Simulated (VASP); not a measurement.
All values below come from PBE GGA, VASP's PBE PAW potentials (set 64) (plane waves; VASP).

A VASP calculation is set up with these files.

File KPOINTS:
```
Automatic mesh
0
Gamma
  8 8 8
0 0 0
```

POSCAR:
```
Mg2Ge
1
   -0.0480662894     3.2044192910     3.2044192910
    3.1563530017     0.0000000000     3.1563530017
    3.2044192910     3.2044192910    -0.0480662894
Mg Ge
2 1
Direct
  0.2500000000   0.2500000000   0.2500000000
  0.7500000000   0.7500000000   0.7500000000
  1.0000000000   0.0000000000   0.0000000000
```

### INCAR
```
ALGO = Normal
EDIFF = 1E-7
ENCUT = 480
GGA = PE
ISIF = 2
ISMEAR = 0
LASPH = .TRUE.
LCHARG = .FALSE.
LMAXMIX = 4
LREAL = .FALSE.
LWAVE = .FALSE.
NELM = 100
PREC = Accurate
SIGMA = 0.05
SYSTEM = Mg2Ge
```

POTCAR, in this order: Mg Ge_d (PBE.64 set). Program: vasp_std.

Output

**OUTCAR**
```
 ion  position               nearest neighbor table
   1  0.250  0.250  0.250-   3 2.75   3 2.75   3 2.80   3 2.80   2 3.20   2 3.20   2 3.20   2 3.20
                             2 3.20   2 3.20
   2  0.750  0.750  0.750-   3 2.75   3 2.75   3 2.80   3 2.80   1 3.20   1 3.20   1 3.20   1 3.20
                             1 3.20   1 3.20
   3  0.000  0.000  0.000-   1 2.75   2 2.75   2 2.75   1 2.75   2 2.80   1 2.80   2 2.80   1 2.80
  LATTYP: Found a body centered orthorhombic cell.
 ALAT       =     4.4637572226
 B/A-ratio  =     1.0304568528
 C/A-ratio  =     1.4357498095
 Subroutine PRICEL returns:
 Original cell was already a primitive cell.
 Subroutine GETGRP returns: Found  8 space group operations
The static configuration has the point symmetry D_2h.
The dynamic configuration has the point symmetry D_2h.
 Subroutine INISYM returns: Found  8 space group operations
 Subroutine IBZKPT returns following result:
 Found     95 irreducible k-points:

 Following reciprocal coordinates:
            Coordinates               Weight
  0.000000  0.000000  0.000000      1.000000
  0.125000  0.000000  0.000000      4.000000
  0.250000  0.000000  0.000000      4.000000
  0.375000  0.000000  0.000000      4.000000
...
```

OSZICAR:
```
       N       E                     dE             d eps       ncg     rms          rms(c)
DAV:   1     0.764105385447E+02    0.76411E+02   -0.87704E+03  2550   0.216E+03
DAV:   2     0.605617141085E+00   -0.75805E+02   -0.73657E+02  2565   0.404E+02
DAV:   3    -0.857409088813E+01   -0.91797E+01   -0.90737E+01  3085   0.967E+01
DAV:   4    -0.882521911468E+01   -0.25113E+00   -0.25103E+00  2805   0.171E+01
DAV:   5    -0.883110952265E+01   -0.58904E-02   -0.58902E-02  3231   0.280E+00    0.323E+00
DAV:   6    -0.842948150541E+01    0.40163E+00   -0.57694E-01  3050   0.425E+00    0.169E+00
DAV:   7    -0.834850770787E+01    0.80974E-01   -0.28635E-01  3110   0.376E+00    0.538E-01
DAV:   8    -0.834926658943E+01   -0.75888E-03   -0.17856E-02  2980   0.232E+00    0.124E-01
DAV:   9    -0.834916618414E+01    0.10041E-03   -0.14211E-03  3180   0.711E-01    0.289E-02
DAV:  10    -0.834918111695E+01   -0.14933E-04   -0.10358E-04  2650   0.901E-02    0.110E-02
DAV:  11    -0.834918773332E+01   -0.66164E-05   -0.16983E-05  2820   0.517E-02    0.455E-03
DAV:  12    -0.834918771053E+01    0.22795E-07   -0.31709E-06  3155   0.208E-02    0.108E-03
DAV:  13    -0.834918758911E+01    0.12142E-06   -0.19033E-07  2603   0.345E-03    0.524E-04
DAV:  14    -0.834918749469E+01    0.94415E-07   -0.16543E-08  1535   0.146E-03
   1 F= -.83491875E+01 E0= -.83491280E+01  d E =-.118925E-03
```

**OUTCAR**
```
------------------------ aborting loop because EDIFF is reached ----------------------------------------
  FORCE on cell =-STRESS in cart. coord.  units (eV):
  Direction    XX          YY          ZZ          XY          YZ          ZX
  --------------------------------------------------------------------------------------
  Total        0.0651701      0.0511651      0.0651701     -0.0000000     -0.0000000      0.5366931
  in kB        1.5870064      1.2459607      1.5870064     -0.0000000     -0.0000000     13.0694189
  external PRESSURE =       1.4733245 kB  Pullay stress =       0.0000000 kB
  volume of cell :       65.79
      direct lattice vectors                 reciprocal lattice vectors
    -0.048066289  3.204419291  3.204419291    -0.153728583  0.156034512  0.153728583
     3.156353002  0.000000000  3.156353002     0.158410672 -0.156034512  0.158410672
     3.204419291  3.204419291 -0.048066289     0.153728583  0.156034512 -0.153728583
  FREE ENERGIE OF THE ION-ELECTRON SYSTEM (eV)
  ---------------------------------------------------
  free  energy   TOTEN  =        -8.3491874947 eV

  energy  without entropy=       -8.3490685701  energy(sigma->0) =       -8.34912803
```
(Selected blocks of OUTCAR.)

The compound is Mg2Ge in the antifluorite structure. This cell was strained or had an atom moved on purpose.
